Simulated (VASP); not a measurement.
# AlBi2B (P-4m2) in VASP: notebook

Aim: see how the results for AlBi2B move with the level of theory and the settings. Levels: PBE, r2SCAN. Tasks: single point.

All numbers are computed with VASP 6.6.1; they aren't measurements. Logs are shortened: lines on timing, memory, paths and dates and some standing lists are left out, and cuts for length are marked.

## (1) The cell of the first run

It takes space group P-4m2 (No. 115, tetragonal). The conventional cell has a = 4.174 Å, b = 4.174 Å, c = 6.081 Å, α = 90.00°, β = 90.00°, γ = 90.00°. Within 3.3 Å of B (site symmetry -4m2) lie 4 Bi at 2.47 Å. Bi (site symmetry 2mm) has 2 B at 2.47 Å and 2 Al at 2.70 Å within 3.3 Å. Within 3.6 Å of Al (site symmetry -4m2) lie 4 Bi at 2.70 Å.

## (2) Single point, PBE

INCAR

```
PREC = Accurate ; ENCUT = 520
EDIFF = 1E-6 ; ISMEAR = -1
SIGMA = 0.02 ; LREAL = False
LASPH = True ; NELM = 100
ALGO = Normal ; ISIF = 2
LWAVE = False ; LCHARG = False
GGA = PE ; NBANDS = 26
```

KPOINTS

```
regular mesh
0
Gamma
  6 6 4
```

POSCAR

```
AlBi2B
1.0
    4.1739651969      0.0000000000      0.0000000000
    0.0000000000      4.1739651969      0.0000000000
    0.0000000000      0.0000000000      6.0807120919
B Bi Al
1 2 1
Direct
    0.0000000000      0.0000000000      0.0000000000
    0.0000000000      0.5000000000      0.2171158097
    0.5000000000      0.0000000000      0.7828841903
    0.5000000000      0.5000000000      0.5000000000
```

Potentials or basis: VASP PAW PBE potentials, release 64 (B, Bi_d, Al).

Started as:

```bash
> cat potpaw_PBE.64/B/POTCAR potpaw_PBE.64/Bi_d/POTCAR potpaw_PBE.64/Al/POTCAR > POTCAR
> mpirun -np 1 vasp_std > vasp.out
```

OUTCAR:

```text
PREC = Accurate
   ENCUT = 520
   EDIFF = 1E-6
   ISMEAR = -1
   LREAL = False
   LASPH = True
   NELM = 100
   ISIF = 2
   GGA = PE

 ion  position               nearest neighbor table
   1  0.000  0.000  0.000-   2 2.47   3 2.47   2 2.47   3 2.47
   2  0.000  0.500  0.217-   1 2.47   1 2.47   4 2.70   4 2.70
   3  0.500  0.000  0.783-   1 2.47   1 2.47   4 2.70   4 2.70
   4  0.500  0.500  0.500-   2 2.70   3 2.70   3 2.70   2 2.70

  LATTYP: Found a simple tetragonal cell.
 ALAT       =     4.1739651969
 C/A-ratio  =     1.4568190689

  Lattice vectors:

 A1 = (   4.1739651969,   0.0000000000,   0.0000000000)
 A2 = (   0.0000000000,   4.1739651969,   0.0000000000)
 A3 = (   0.0000000000,   0.0000000000,   6.0807120919)

Analysis of symmetry for initial positions (statically):
=====================================================================
 Subroutine PRICEL returns:
 Original cell was already a primitive cell.

 Routine SETGRP: Setting up the symmetry group for a
 simple tetragonal supercell.

 Subroutine GETGRP returns: Found  8 space group operations
 (whereof  8 operations were pure point group operations)
 out of a pool of 16 trial point group operations.

The static configuration has the point symmetry D_2d.

Analysis of symmetry for dynamics (positions and initial velocities):
=====================================================================
 Subroutine PRICEL returns:
 Original cell was already a primitive cell.

 Routine SETGRP: Setting up the symmetry group for a
 simple tetragonal supercell.

 Subroutine GETGRP returns: Found  8 space group operations
 (whereof  8 operations were pure point group operations)
 out of a pool of 16 trial point group operations.

The dynamic configuration has the point symmetry D_2d.

 Subroutine INISYM returns: Found  8 space group operations
 (whereof  8 operations are pure point group operations),
 and found     1 'primitive' translations

----------------------------------------------------------------------------------------

                                     Primitive cell

  volume of cell :     105.9381

  direct lattice vectors                    reciprocal lattice vectors
     4.173965197  0.000000000  0.000000000     0.239580340  0.000000000  0.000000000
     0.000000000  4.173965197  0.000000000     0.000000000  0.239580340  0.000000000
     0.000000000  0.000000000  6.080712092     0.000000000  0.000000000  0.164454423

  length of vectors
     4.173965197  4.173965197  6.080712092     0.239580340  0.239580340  0.164454423

  position of ions in fractional coordinates (direct lattice)
     0.000000000  0.000000000  0.000000000
     0.000000000  0.500000000  0.217115810
     0.500000000  0.000000000  0.782884190
     0.500000000  0.500000000  0.500000000

  ion indices of the primitive-cell ions
   primitive index   ion index
                 1           1
                 2           2
                 3           3
                 4           4

----------------------------------------------------------------------------------------

 KPOINTS: regular mesh

Automatic generation of k-mesh.
 Grid dimensions read from file:
 generate k-points for:    6    6    4

 Generating k-lattice:

  Cartesian coordinates                     Fractional coordinates (reciprocal lattice)
     0.039930057  0.000000000  0.000000000     0.166666667  0.000000000  0.000000000
     0.000000000  0.039930057  0.000000000     0.000000000  0.166666667  0.000000000
     0.000000000  0.000000000  0.041113606     0.000000000  0.000000000  0.250000000

  Length of vectors
     0.039930057  0.039930057  0.041113606

  Shift w.r.t. Gamma in fractional coordinates (k-lattice)
     0.000000000  0.000000000  0.000000000

 Subroutine IBZKPT returns following result:
 ===========================================

 Found     30 irreducible k-points:

 Following reciprocal coordinates:
            Coordinates               Weight
  0.000000  0.000000  0.000000      1.000000
  0.166667  0.000000  0.000000      4.000000
  0.333333  0.000000  0.000000      4.000000
  0.500000  0.000000  0.000000      2.000000
  0.166667  0.166667  0.000000      4.000000
  0.333333  0.166667  0.000000      8.000000
[... 16 lines left out ...]
  0.333333  0.000000  0.500000      4.000000
  0.500000  0.000000  0.500000      2.000000
 [... further k-points ...]
   k-points           NKPTS =     30   k-points in BZ     NKDIM =     30   number of bands    NBANDS=     26
   number of dos      NEDOS =    301   number of ions     NIONS =      4
   total plane-waves  NPLWV =  49152
   dimension x,y,z NGX =    32 NGY =   32 NGZ =   48
   dimension x,y,z NGXF=    64 NGYF=   64 NGZF=   96
   ions per type =               1   2   1
   NGX,Y,Z   is equivalent  to a cutoff of  12.75, 12.75, 13.12 a.u.
   NGXF,Y,Z  is equivalent  to a cutoff of  25.49, 25.49, 26.25 a.u.
 SYSTEM =  unknown system
   PREC   = accura    normal or accurate (medium, high low for compatibility)
   ISTART =      0    job   : 0-new  1-cont  2-samecut
   ICHARG =      2    charge: 1-file 2-atom 10-const
   ISPIN  =      1    spin polarized calculation?
   LNONCOLLINEAR =      F non collinear calculations
   LSORBIT =      F    spin-orbit coupling
   LASPH  =      T    aspherical Exc in radial PAW
   ENCUT  =  520.0 eV  38.22 Ry    6.18 a.u.   7.76  7.76 11.31*2*pi/ulx,y,z
   NELM   =    100;   NELMIN=  2; NELMDL= -5     # of ELM steps
   EDIFF  = 0.1E-05   stopping-criterion for ELM
   LREAL  =      F    real-space projection
   EDIFFG = 0.1E-04   stopping-criterion for IOM
   NSW    =      0    number of steps for IOM
   IBRION =     -1    ionic relax: 0-MD 1-quasi-New 2-CG
   NFREE  =      0    steps in history (QN), initial steepest desc. (CG)
   ISIF   =      2    stress and relaxation
   ISYM   =      2    0-nonsym 1-usesym 2-fastsym
   POTIM  = 0.5000    time-step for ionic-motion
   TEBEG  =    0.0;   TEEND  =   0.0 temperature during run
   PSTRESS=    0.0 pullay stress
   NELECT =      36.0000    total number of electrons
   NUPDOWN=      -1.0000    fix difference up-down
   EMIN   =  10.00;   EMAX   =-10.00  energy-range for DOS
   EFERMI =   0.00;   METHOD = LEGACY
   ISMEAR =    -1;   SIGMA  =   0.02  broadening in eV -4-tet -1-fermi 0-gaus
   EFERMI_NEDOS =   21; number of points for ismear=-14 and -15
   IALGO  =     38    algorithm
   IMIX   =      4    mixing-type and parameters
     AMIX     =   0.40;   BMIX     =  1.00
     AMIX_MAG =   1.60;   BMIX_MAG =  1.00
  volume/ion in A,a.u.               =      26.48       178.73
  Fermi-wavevector in a.u.,A,eV,Ry     =   1.142418  2.158857 17.757215  1.305118
  Thomas-Fermi vector in A             =   2.279116
   LORBIT       =      0    0 simple, 1 ext, 2 COOP (PROOUT), +10 PAW based schemes
   GGA     = PE    functional components
   LHFCALC =     F    Hartree Fock is set to
   AEXX    =    0.0000 exact exchange contribution
   IVDW    =     0    specifies the selected vdW correction
   LEPSILON=     F    determine dielectric tensor
   LRPA    =     F    only Hartree local field effects (RPA)
 non-spin polarized calculation
  energy-cutoff  :      520.00
  volume of cell :      105.94
 maximum number of plane-waves:      2880
 NGX is ok and might be reduce to    32
   NGX = 15   NGY = 15   NGZ = 23

 number of electron      35.9999991 magnetization

 Free energy of the ion-electron system (eV)
  ---------------------------------------------------
  ext. energy  EPLUGINS =         0.00000000
  ---------------------------------------------------
  free energy    TOTEN  =       -15.92377786 eV

  energy without entropy =      -15.92294671  energy(sigma->0) =      -15.92336229

 E-fermi :   5.8328     XC(G=0):  -9.1959

 val. band max:        5.8137736210   @ k =   0.1667   0.0000   0.0000
 cond. band min:       5.9189106094   @ k =   0.3333   0.0000   0.2500
 fundamental gap:      0.1051369884
 Fermi energy:         5.8327771622

 k-point     1 :       0.0000    0.0000    0.0000
  band No.  band energies     occupation
      1     -17.0294      2.00000
      2     -17.0264      2.00000
      3     -17.0264      2.00000
      4     -17.0129      2.00000
      5     -16.9892      2.00000
      6     -16.9863      2.00000
[... 18 lines left out ...]
     25      11.1794      0.00000
     26      13.6134      0.00000

 k-point     2 :       0.1667    0.0000    0.0000
  band No.  band energies     occupation
      1     -17.0280      2.00000
      2     -17.0240      2.00000
      3     -17.0219      2.00000
      4     -17.0082      2.00000
      5     -16.9918      2.00000
      6     -16.9902      2.00000
[... 18 lines left out ...]
     25      12.1304      0.00000
     26      12.7345      0.00000

 k-point     3 :       0.3333    0.0000    0.0000
  band No.  band energies     occupation
      1     -17.0258      2.00000
      2     -17.0177      2.00000
      3     -17.0158      2.00000
      4     -17.0009      2.00000
      5     -16.9990      2.00000
      6     -16.9967      2.00000
[... 18 lines left out ...]
     25      11.5840      0.00000
     26      11.8856      0.00000

 k-point     4 :       0.5000    0.0000    0.0000
  band No.  band energies     occupation
      1     -17.0216      2.00000
      2     -17.0182      2.00000
      3     -17.0095      2.00000
      4     -17.0082      2.00000
      5     -17.0042      2.00000
      6     -16.9925      2.00000
[... 18 lines left out ...]
     25      11.3191      0.00000
     26      11.4627      0.00000
[... 496 lines left out ...]
      1     -17.0243      2.00000
      2     -17.0184      2.00000
      3     -17.0181      2.00000
      4     -17.0093      2.00000
      5     -16.9982      2.00000
      6     -16.9972      2.00000
[... 18 lines left out ...]
     25      10.6644      0.00000
     26      11.4407      0.00000

 k-point    23 :       0.3333    0.0000    0.5000
  band No.  band energies     occupation
      1     -17.0238      2.00000
      2     -17.0161      2.00000
      3     -17.0160      2.00000
      4     -17.0055      2.00000
      5     -17.0047      2.00000
      6     -16.9965      2.00000
[... 18 lines left out ...]
     25      10.8753      0.00000
     26      12.5153      0.00000

 k-point    24 :       0.5000    0.0000    0.5000
  band No.  band energies     occupation
      1     -17.0208      2.00000
      2     -17.0203      2.00000
      3     -17.0120      2.00000
      4     -17.0110      2.00000
      5     -17.0071      2.00000
      6     -16.9922      2.00000
[... 18 lines left out ...]
     25      11.1877      0.00000
     26      12.2161      0.00000

 [... further k-points ...]

------------------------ aborting loop because EDIFF is reached ----------------------------------------

  FORCE on cell =-STRESS in cart. coord.  units (eV):
  Direction    XX          YY          ZZ          XY          YZ          ZX
  --------------------------------------------------------------------------------------
  -------------------------------------------------------------------------------------
  Total        0.7430878      0.7430878      0.8062445      0.0000000      0.0000000      0.0000000
  in kB       11.2382486     11.2382486     12.1934123      0.0000000      0.0000000      0.0000000
  external PRESSURE =      11.5566365 kB  Pullay stress =       0.0000000 kB

 VOLUME and BASIS-vectors are now :
 -----------------------------------------------------------------------------
  energy-cutoff  :      520.00
  volume of cell :      105.94
      direct lattice vectors                 reciprocal lattice vectors
     4.173965197  0.000000000  0.000000000     0.239580340  0.000000000  0.000000000
     0.000000000  4.173965197  0.000000000     0.000000000  0.239580340  0.000000000
     0.000000000  0.000000000  6.080712092     0.000000000  0.000000000  0.164454423

 POSITION                                       TOTAL-FORCE (eV/Angst)
 -----------------------------------------------------------------------------------
      0.00000      0.00000      0.00000        -0.000000     -0.000000      0.000000
      0.00000      2.08698      1.32022         0.000000     -0.000000     -0.102648
      2.08698      0.00000      4.76049         0.000000     -0.000000      0.102648
      2.08698      2.08698      3.04036         0.000000      0.000000      0.000000
 -----------------------------------------------------------------------------------
    total drift:                                0.000000      0.000000     -0.000000

  FREE ENERGIE OF THE ION-ELECTRON SYSTEM (eV)
  ---------------------------------------------------
  free  energy   TOTEN  =       -15.9237778646 eV

  energy  without entropy=      -15.9229467120  energy(sigma->0) =      -15.92336229
```

Run time: 32 s. Hardware: 1 thread of Intel Xeon 6975P-C (Granite Rapids), shared host; peak memory 0.25 GiB.

Results:

```
Free energy            : -15.9238 eV
Pressure               : 1.2 GPa
Largest force          : 0.103 eV/Å
Band gap on the k mesh : zero (bands 18 and 19 overlap by 0.67 eV)
```

Forces in eV/Å, atoms in the order of the input:
```
B    0.000  0.000  0.000
Bi   0.000  0.000 -0.103
Bi   0.000  0.000  0.103
Al   0.000  0.000  0.000
```

Stress tensor (GPa, compression positive):
```
1.12 0.00 0.00
0.00 1.12 0.00
0.00 0.00 1.22
```

Levels at points of the mesh, in eV from the Fermi level:
```csv
k point,band 15,band 16,band 17,band 18,band 19,band 20,band 21,band 22
"(0.00, 0.00, 0.00)",-3.00,-0.91,-0.21,0.11,0.11,0.54,1.41,2.42
"(0.50, 0.00, 0.00)",-3.99,-3.30,-2.03,-0.75,0.87,2.65,3.22,3.34
"(0.50, 0.50, 0.00)",-3.17,-3.00,-3.00,-2.64,0.66,0.66,0.72,0.90
"(0.00, 0.00, 0.50)",-2.61,-2.61,-1.07,-1.07,0.72,0.75,2.18,3.04
"(0.50, 0.00, 0.50)",-1.99,-1.49,-1.46,-0.67,-0.56,0.64,3.00,3.48
"(0.50, 0.50, 0.50)",-3.91,-3.73,-3.49,-3.49,2.75,2.75,3.13,3.86
```

Caveat: spin-orbit coupling is left out, which moves the levels of the heavy elements.

## (3) Single point, r2SCAN

POSCAR is that of step 2.

INCAR.step1

```
  PREC = Accurate
  ENCUT = 520
  ISMEAR = -1
  SIGMA = 0.02
  LREAL = False
  LASPH = True
  NELM = 100
  NBANDS = 26
  GGA = PE
  ALGO = Normal
  EDIFF = 1E-4
  LWAVE = True
  LCHARG = False
```

INCAR.step2

```
  PREC = Accurate
  ENCUT = 520
  EDIFF = 1E-6
  ISMEAR = -1
  SIGMA = 0.02
  LREAL = False
  LASPH = True
  NELM = 100
  ALGO = Normal
  ISIF = 2
  LWAVE = False
  LCHARG = False
  METAGGA = R2SCAN
  LMIXTAU = True
  NBANDS = 26
  ISTART = 1
```

KPOINTS

```
Automatic mesh
0
Gamma
  6 6 4
```

Potentials or basis: VASP PAW PBE potentials, release 64 (B, Bi_d, Al).

Started as:

```bash
> cat potpaw_PBE.64/B/POTCAR potpaw_PBE.64/Bi_d/POTCAR potpaw_PBE.64/Al/POTCAR > POTCAR
> cp INCAR.step1 INCAR
> mpirun -np 1 vasp_std > vasp.out
> cp INCAR.step2 INCAR
> mpirun -np 1 vasp_std > vasp.out
```

Wall time 2 min (1 thread of Intel Xeon 6975P-C (Granite Rapids), shared host); peak memory 0.27 GiB.

Results (log left out):

```
Free energy            : -128.9417 eV
Pressure               : -0.1 GPa
Largest force          : 0.020 eV/Å
Band gap on the k mesh : zero (bands 18 and 19 overlap by 0.56 eV)
```

Forces on the atoms (eV/Å):
```
B    0.000  0.000  0.000
Bi   0.000  0.000  0.020
Bi   0.000  0.000 -0.020
Al   0.000  0.000  0.000
```

Levels at points of the mesh, in eV from the Fermi level:
```
           k point  band 14  band 15  band 16  band 17  band 18  band 19  band 20  band 21  band 22  band 23
(0.00, 0.00, 0.00)    -3.14    -3.14    -0.75    -0.20     0.11     0.11     0.75     1.76     2.63     2.63
(0.50, 0.00, 0.00)    -5.27    -4.14    -3.42    -2.11    -0.80     1.05     2.99     3.55     3.73     4.49
(0.50, 0.50, 0.00)    -6.17    -3.31    -3.14    -3.14    -2.79     0.87     0.87     1.00     1.06     6.90
(0.00, 0.00, 0.50)    -4.19    -2.72    -2.72    -1.13    -1.13     0.91     0.93     2.48     3.40     4.62
(0.50, 0.00, 0.50)    -6.53    -2.07    -1.58    -1.51    -0.73    -0.45     0.97     3.27     3.76     3.86
(0.50, 0.50, 0.50)    -5.71    -4.07    -3.87    -3.63    -3.63     3.09     3.09     3.45     4.23     4.32
```

Caveat: the PAW data sets were made with another functional, which shifts forces and pressure a little; spin-orbit coupling is left out, which moves the levels of the heavy elements.
